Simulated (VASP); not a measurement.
Level of theory: PBEsol GGA, VASP's PBE PAW potentials (set 64) (plane waves; VASP 6.6.1).

VASP ran on this input.

**POSCAR**
```
GeF4
1
   -2.6835739496     2.6835739496     2.6835739496
    2.6835739496    -2.6835739496     2.6835739496
    2.6835739496     2.6835739496    -2.6835739496
Ge F
1 4
Direct
  0.0000000000   0.0000000000   0.0000000000
  0.0000000000   0.6332614891   0.0000000000
  0.3667385109   0.3667385109   0.3667385109
  0.6332614891   0.0000000000   0.0000000000
  0.0000000000   0.0000000000   0.6332614891
```

### INCAR
```
SYSTEM = GeF4
PREC = Accurate; ENCUT = 520; LREAL = .FALSE.
LASPH = .TRUE.
EDIFF = 1E-6; NELM = 100; ALGO = Normal
LMAXMIX = 4
ISMEAR = 0; SIGMA = 0.05
GGA = PS
IBRION = 2; NSW = 60; ISIF = 3
EDIFFG = -0.02
LWAVE = .FALSE.; LCHARG = .FALSE.
```

### KPOINTS
```
Automatic mesh
0
Gamma
5 5 5
0 0 0
```

POTCAR, in this order: Ge_d F (PBE.64 set). Program: vasp_std.

Question: What will the output report for the number of irreducible k-points (NKPTS), number of bands (NBANDS), largest plane-wave count, number of space-group operations, FFT grid (NGX, NGY, NGZ)?

Answer: 
```
Property                                      Result
--------------------------------------  ------------
number of irreducible k-points (NKPTS)            10
number of bands (NBANDS)                          25
largest plane-wave count                        2094
number of space-group operations                  24
FFT grid (NGX, NGY, NGZ)                36 × 36 × 36
```

The structure comes from a computed database's GeF4 entry (I-43m); how it stands against other phases isn't given here. This run relaxes it. Symmetry was kept, so distortions that lower it aren't found. The start is the result of an earlier pass.
